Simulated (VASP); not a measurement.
These are PBE GGA, VASP's PBE PAW potentials (set 64) (plane waves; VASP) values and carry that method's errors.

A VASP calculation is set up with these files.

**KPOINTS**
```
Automatic mesh
0
Gamma
1 1 1
0 0 0
```

INCAR:
```
SYSTEM=Ba atom
PREC=Normal; ENCUT=520; LREAL=.False.
LASPH=.True.; ISYM=0
EDIFF=1E-6; NELM=100; ALGO=Normal
LMAXMIX=4
ISMEAR=0; SIGMA=0.01
GGA=PE
ISPIN=2; MAGMOM=0; NUPDOWN=0
LWAVE=.True.; LCHARG=.False.; LORBIT=10
```

**POSCAR**
```
Ba atom
13.0
  0.9230769231   0.0000000000   0.0000000000
  0.0000000000   0.9615384615   0.0000000000
  0.0000000000   0.0000000000   1.0000000000
Ba
1
direct
  0.0000000000   0.0000000000   0.0000000000
```

POTCAR, in this order: Ba_sv (PBE.64 set). Program: vasp_gam.

What VASP printed:

File OSZICAR:
```
       N       E                     dE             d eps       ncg     rms          rms(c)
DAV:   1     0.126343365027E+03    0.12634E+03   -0.16905E+03    36   0.546E+02
DAV:   2     0.467299479763E+02   -0.79613E+02   -0.79528E+02    71   0.645E+01
DAV:   3     0.153515345033E+01   -0.45195E+02   -0.45186E+02    38   0.945E+01
DAV:   4    -0.282350128742E-01   -0.15634E+01   -0.15627E+01    54   0.230E+01
DAV:   5    -0.423044667762E-01   -0.14069E-01   -0.14059E-01    64   0.259E+00    0.236E-02
DAV:   6    -0.423327297495E-01   -0.28263E-04   -0.52718E-04    63   0.102E-01    0.150E-02
DAV:   7    -0.422789793098E-01    0.53750E-04   -0.81711E-05    56   0.383E-02    0.106E-02
DAV:   8    -0.422360525559E-01    0.42927E-04   -0.63530E-05    63   0.361E-02    0.696E-03
DAV:   9    -0.422573470508E-01   -0.21294E-04   -0.16849E-05    72   0.159E-02    0.505E-03
DAV:  10    -0.422803155930E-01   -0.22969E-04   -0.10189E-05    64   0.133E-02    0.287E-03
DAV:  11    -0.423178427316E-01   -0.37527E-04   -0.11079E-05    72   0.127E-02    0.205E-03
DAV:  12    -0.423499453074E-01   -0.32103E-04   -0.68741E-06    70   0.788E-03    0.154E-03
DAV:  13    -0.423804660608E-01   -0.30521E-04   -0.10274E-05    72   0.816E-03    0.891E-04
DAV:  14    -0.423931609173E-01   -0.12695E-04   -0.16957E-06    72   0.400E-03    0.511E-04
DAV:  15    -0.424046025970E-01   -0.11442E-04   -0.19522E-06    69   0.323E-03    0.385E-04
DAV:  16    -0.424120348397E-01   -0.74322E-05   -0.12603E-06    69   0.214E-03    0.271E-04
DAV:  17    -0.424155500016E-01   -0.35152E-05   -0.57612E-07    69   0.185E-03    0.159E-04
DAV:  18    -0.424171487172E-01   -0.15987E-05   -0.19902E-07    69   0.117E-03    0.106E-04
DAV:  19    -0.424179670151E-01   -0.81830E-06   -0.83441E-08    69   0.985E-04
   1 F= -.42417967E-01 E0= -.42417967E-01  d E =-.245865E-21  mag=    -0.0000
```

### OUTCAR
```
------------------------ aborting loop because EDIFF is reached ----------------------------------------
  FORCE on cell =-STRESS in cart. coord.  units (eV):
  Direction    XX          YY          ZZ          XY          YZ          ZX
  --------------------------------------------------------------------------------------
  Total       -0.0647371     -0.0432566     -0.0276797      0.0000169     -0.0000072     -0.0000075
  in kB       -0.0531899     -0.0355409     -0.0227424      0.0000139     -0.0000059     -0.0000062
  external PRESSURE =      -0.0371577 kB  Pullay stress =       0.0000000 kB
  volume of cell :     1950.00
      direct lattice vectors                 reciprocal lattice vectors
    12.000000000  0.000000000  0.000000000     0.083333333  0.000000000  0.000000000
     0.000000000 12.500000000  0.000000000     0.000000000  0.080000000  0.000000000
     0.000000000  0.000000000 13.000000000     0.000000000  0.000000000  0.076923077
 POSITION                                       TOTAL-FORCE (eV/Angst)
 -----------------------------------------------------------------------------------
      0.00000      0.00000      0.00000        -0.000001     -0.000000      0.000000
 -----------------------------------------------------------------------------------
    total drift:                               -0.000001     -0.000000      0.000000
  FREE ENERGIE OF THE ION-ELECTRON SYSTEM (eV)
  ---------------------------------------------------
  free  energy   TOTEN  =        -0.0424179670 eV

  energy  without entropy=       -0.0424179670  energy(sigma->0) =       -0.04241797

 total charge

# of ion       s       p       d       tot
------------------------------------------
    1        2.169   5.562   0.000   7.730

 magnetization (x)

# of ion       s       p       d       tot
------------------------------------------
    1       -0.000   0.000  -0.000  -0.000
```
(Selected blocks of OUTCAR.)

The atom is in its closed-shell 6s² singlet, barium's ground state.

The cell is a free atom in a box.
